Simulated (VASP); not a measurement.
# Cr monolayer on Nb(110) in VASP, part 3 of 3

Aim: model Cr monolayer on Nb(110) by a slab and find how far its highest filled level lies below the vacuum.

VASP 6.6.1; PBE, spin-polarised from a ferromagnetic start; plane waves and PAW (Nb_pv, Cr).

Still holding for the runs below: The magnetic state follows from one typed start and may not be the lowest.

So far. Step 2 (Surface relaxation): The run ended after 7 ionic steps, 0.057 eV below its first step, once the forces on the free atoms met EDIFFG = -0.03. Step 3 (Vacuum level and density of states): The vacuum level lies 3.55 eV above the Fermi level at the upper face; the two faces differ by 0.96 eV, the step that the slab's dipole of -0.082 e·Å makes.

**4. Tunnelling image, filled states within 1 eV**

A partial density over this window, at constant height above the top atom, is the Tersoff-Hamann picture of a tunnelling image.

INCAR reads:

```
SYSTEM = Nb4Cr
PREC = Normal
ENCUT = 300
EDIFF = 1E-05
NELM = 120
ISMEAR = -1
SIGMA = 0.1
LREAL = .FALSE.
ALGO = Fast
GGA = PE
NBANDS = 88
ISPIN = 2
MAGMOM = 0 0 0 0 0 0 0 0 3 3
LASPH = .TRUE.
LMAXMIX = 4
LWAVE = .FALSE.
LCHARG = .FALSE.
ISTART = 1
LPARD = .TRUE.
NBMOD = -3
EINT = -1 0
LSEPB = .FALSE.
LSEPK = .FALSE.
```

POSCAR reads:

```
Nb4Cr
1.0
    4.6669047558      0.0000000000      0.0000000000
    0.0000000000      3.3000000000      0.0000000000
    0.0000000000      0.0000000000     26.1203839893
Nb Cr
8 2
Direct
    0.0000000000      0.0000000000      0.3260728348
    0.5000000000      0.5000000000      0.3260728348
    0.0000000000      0.5000000000      0.4132400097
    0.5000000000      0.0000000000      0.4132400097
    0.0000000000      0.0000000000      0.5043992736
    0.5000000000      0.5000000000      0.5043992736
    0.0000000000      0.5000000000      0.5955055977
    0.5000000000      0.0000000000      0.5955055977
    0.0000000000      0.0000000000      0.6730385467
    0.5000000000      0.5000000000      0.6730385467
```

KPOINTS reads:

```
Automatic mesh
0
Gamma
6 8 1
0 0 0
```

The projector-augmented-wave data sets are Nb_pv and Cr (PBE family, release 64).

The WAVECAR or CHGCAR of an earlier step is read.

On the command line:

```bash
mpirun -np 4 vasp_std
```

Output:

```text
[banner, memory and clock lines left out]
running    4 mpi-ranks, on    1 nodes
 distrk:  each k-point on    4 cores,    1 groups
 distr:  one band on    1 cores,    4 groups

 POSCAR found type information on POSCAR NbCr
 POSCAR found :  2 types and      10 ions
 LDA part: xc-table for (Slater+PW92), standard interpolation
 found WAVECAR, reading the header
 POSCAR, INCAR and KPOINTS ok, starting setup
 FFT: planning ... GRIDC
 FFT: planning ... GRID_SOFT
 FFT: planning ... GRID
 reading WAVECAR
 the WAVECAR file was read successfully
Calculating partial charge density.
NDMOD =  -3
Energy range w.r.t. Fermi energy from INCAR:   -1.000   0.000
Efermi =    0.062
No KPOINTS given: use all of them.

*****************************************************
* Parameters from pardens
*****************************************************

NBMOD is set to  -3
Selected energy range (EINT)   -0.9380   0.0620
Selected all k-points to calculate charge density.
k-point no.    1; bands inside the range   10
  41  42  43  44  45  46  47  48  49  50
k-point no.    2; bands inside the range   10
  41  42  43  44  45  46  47  48  49  50
k-point no.    3; bands inside the range   14
  39  40  41  42  43  44  45  46  47  48
  49  50  51  52
k-point no.    4; bands inside the range   14
  39  40  41  42  43  44  45  46  47  48
  49  50  51  52
k-point no.    5; bands inside the range   11
  41  42  43  44  45  46  47  48  49  50
  51
k-point no.    6; bands inside the range   12
  41  42  43  44  45  46  47  48  49  50
  51  52
k-point no.    7; bands inside the range   13
  41  42  43  44  45  46  47  48  49  50
  51  52  53
k-point no.    8; bands inside the range   16
  39  40  41  42  43  44  45  46  47  48
  49  50  51  52  53  54
k-point no.    9; bands inside the range   10
  44  45  46  47  48  49  50  51  52  53
k-point no.   10; bands inside the range   13
  42  43  44  45  46  47  48  49  50  51
  52  53  54
k-point no.   11; bands inside the range   14
  42  43  44  45  46  47  48  49  50  51
  52  53  54  55
k-point no.   12; bands inside the range   14
  43  44  45  46  47  48  49  50  51  52
  53  54  55  56
k-point no.   13; bands inside the range   12
  42  43  44  45  46  47  48  49  50  51
  52  53
k-point no.   14; bands inside the range   14
  41  42  43  44  45  46  47  48  49  50
  51  52  53  54
k-point no.   15; bands inside the range   13
  41  42  43  44  45  46  47  48  49  50
  51  52  53
k-point no.   16; bands inside the range    6
  43  44  45  46  49  50
k-point no.   17; bands inside the range   10
  43  44  45  46  47  48  49  50  51  52
k-point no.   18; bands inside the range   12
  41  42  43  44  45  46  47  48  49  50
  51  52
k-point no.   19; bands inside the range   10
  41  42  43  44  45  46  47  48  49  50
k-point no.   20; bands inside the range   12
  41  42  43  44  45  46  47  48  49  50
  51  52
Finished calculating partial charge density.
VASP will stop now.
```

Elapsed: 6.4 s, on 4 MPI ranks of Intel Xeon Platinum 8175M at 2.50GHz (Skylake/Cascade Lake), shared host.

OUTCAR, selected parts (step 4):

```text
The static configuration has the point symmetry C_2v.

 Found     20 irreducible k-points:

   NELECT =     100.0000    total number of electrons

[... 8 parts as in an earlier step ...]
```

Local density of states in the window along a and b. Constant height, 2.5 Å above the top atom.

Ten even steps from '0' (1.03 × 1e-3 e/Å³) to '9' (1.48 × 1e-3 e/Å³), each cell a mean:
```
999876543211000000011234567899
988766543211100000112234567888
877665433221111111112234456777
666554433222222222222333445666
554444333333333333333333344445
333333333344444444444333333333
222222333445566665554433322222
111122234456677777665433222111
000112234566788888765443211100
000011234567899999876543211000
000011234567899999876543211000
000011234567899999876543211000
000112234567888988766543211100
111112234456777877665433221111
222222333445666666554433222222
333333333344445554444333333333
444444333333333333333333344444
665554433322222222222333445566
777665433222111111122234456677
888765443211100000112234566788
999876543211000000011234567899
999876543211000000011234567899
```
Columns: along a (fractional) from 0 to 0.975; rows upwards: along b (fractional) from 0 to 0.964.

Partial charge density in the ca plane at fractional y = 0.000, with atoms of Nb and Cr within 0.2 Å of it. It is the smooth field of the valence electrons, not physical close to the nuclei.

Values in units of 1e-1 Å⁻³, 7 rows by 16 columns, each cell a mean:
```
2.0 0.7 0.4 0.5 1.6 1.1 0.5 0.3 2.4 5.3 0.4 0.0 0.0 0.0 0.0 0.0
0.7 0.3 0.5 0.5 0.7 0.5 0.5 0.4 0.4 0.7 0.2 0.0 0.0 0.0 0.0 0.0
0.4 0.4 1.3 0.6 0.5 0.5 0.7 1.1 0.4 0.3 0.1 0.0 0.0 0.0 0.0 0.0
0.4 0.7 2.1 0.8 0.5 0.5 1.1 1.9 0.5 0.3 0.1 0.0 0.0 0.0 0.0 0.0
0.4 0.3 1.0 0.5 0.6 0.5 0.6 0.8 0.3 0.3 0.1 0.0 0.0 0.0 0.0 0.0
1.0 0.4 0.5 0.5 0.8 0.6 0.5 0.4 0.7 1.4 0.2 0.0 0.0 0.0 0.0 0.0
2.5 0.8 0.4 0.6 2.0 1.5 0.6 0.3 3.2 7.1 0.4 0.0 0.0 0.0 0.0 0.0
```
Columns run along c (16.0 Å, from fractional 0.33 to 0.94 of the cell), rows up along a (4.7 Å). Atoms in or near the plane, at fractional coordinates: Nb at (0.41, 0.50), Nb at (0.50, 0.00), Nb at (0.60, 0.50), Cr at (0.67, 0.00).

Shared out to the nearest atoms, the partial charge density has 77 % on Nb; its largest share on one atom is 12 % (Nb1), and it takes 8 of the 10 atoms to pass 80 %.

Between its 5th and 95th percentile the partial density varies by a factor of 1.4, which sets the contrast of the image.

**5. Tunnelling image, empty states within 1 eV**

A partial density over this window, at constant height above the top atom, is the Tersoff-Hamann picture of a tunnelling image.

INCAR, as its differences from that of step 4:

```diff
@@ -20,3 +20,3 @@
 NBMOD = -3
-EINT = -1 0
+EINT = 0 1
 LSEPB = .FALSE.
```

POSCAR is that of step 4.

KPOINTS is that of step 4.

The WAVECAR or CHGCAR of an earlier step is read.

On the command line:

```bash
mpirun -np 4 vasp_std
```

Output:

```text
[banner, memory and clock lines left out]
 POSCAR found type information on POSCAR NbCr
 POSCAR found :  2 types and      10 ions
 LDA part: xc-table for (Slater+PW92), standard interpolation
 found WAVECAR, reading the header
 POSCAR, INCAR and KPOINTS ok, starting setup
 FFT: planning ... GRIDC
 FFT: planning ... GRID_SOFT
 FFT: planning ... GRID
 reading WAVECAR
 the WAVECAR file was read successfully
Calculating partial charge density.
NDMOD =  -3
Energy range w.r.t. Fermi energy from INCAR:    0.000   1.000
Efermi =    0.062
No KPOINTS given: use all of them.

NBMOD is set to  -3
Selected energy range (EINT)    0.0620   1.0620
Selected all k-points to calculate charge density.
k-point no.    1; bands inside the range   13
  46  47  48  49  50  51  52  53  54  55
  56  57  58
k-point no.    2; bands inside the range   15
  45  46  47  48  49  50  51  52  53  54
  55  56  57  58  59
k-point no.    3; bands inside the range   13
  47  48  49  50  51  52  53  54  55  56
  57  58  59
k-point no.    4; bands inside the range   14
  47  48  49  50  51  52  53  54  55  56
  57  58  59  60
k-point no.    5; bands inside the range   10
  47  48  49  50  51  52  53  54  55  56
k-point no.    6; bands inside the range   12
  47  48  49  50  51  52  53  54  55  56
  57  58
k-point no.    7; bands inside the range   10
  49  50  51  52  53  54  55  56  57  58
k-point no.    8; bands inside the range   12
  49  50  51  52  53  54  55  56  57  58
  59  60
k-point no.    9; bands inside the range   10
  49  50  51  52  53  54  55  56  57  58
k-point no.   10; bands inside the range    9
  49  50  51  52  53  55  56  57  58
k-point no.   11; bands inside the range    9
  50  51  52  53  54  56  57  58  59
k-point no.   12; bands inside the range    8
  51  52  53  54  57  58  59  60
k-point no.   13; bands inside the range   10
  50  51  52  53  54  55  56  57  58  59
k-point no.   14; bands inside the range   10
  50  51  52  53  54  55  56  57  58  59
k-point no.   15; bands inside the range   11
  48  49  50  51  52  53  54  55  56  57
  58
k-point no.   16; bands inside the range   12
  47  48  49  50  51  52  53  54  55  56
  57  58
k-point no.   17; bands inside the range   10
  49  50  51  52  53  54  55  56  57  58
k-point no.   18; bands inside the range   12
  47  48  49  50  51  52  53  54  55  56
  57  58
k-point no.   19; bands inside the range   12
  45  46  47  48  49  50  51  52  53  54
  55  56
k-point no.   20; bands inside the range   10
  45  46  47  48  49  50  53  54  55  56
Finished calculating partial charge density.
VASP will stop now.

[... 2 parts as in an earlier step ...]
```

Run time: 6.6 s. Hardware: 4 MPI ranks.

Parts of OUTCAR (step 5):

```text
   NELECT =     100.0000    total number of electrons

[... 8 parts as in an earlier step ...]

[... 2 further parts left out ...]
```

The partial density went to PARCHG and is not drawn here.

**6. Derived quantities**

This step: slab, PBE; plane waves and PAW (VASP 6.6.1).

This step runs nothing: it gathers the runs above.

**7. Results**

```yaml
work_function_of_the_clean_slab: 3.55 eV
```

The work function is 3.55 eV at the upper face and 4.51 eV at the lower. The atom that ends on top (Cr) moved inwards by 0.04 Å, counted from the mean of all atoms. The largest moment is 2.93 μB. The cell in the plane was kept as given and was not relaxed here.

[Lines on the potential files, build, host, timing and source positions are cut from VASP's logs without a mark.]

[Logs are printed without paths, hosts, clocks, repeated set-up lines and the standing remarks that a program may print on its own settings, such as how far it seeks lower states.]

[Hosts, paths, dates, database ids (printed as entryN), source tags and the programs' standing remarks are cut or masked in the printed files.]

[Runs that stopped without an error message from VASP are left out.]

[In band tables of VASP the shares of atoms and orbitals are scaled to a sum of 1 inside the atoms' spheres.]
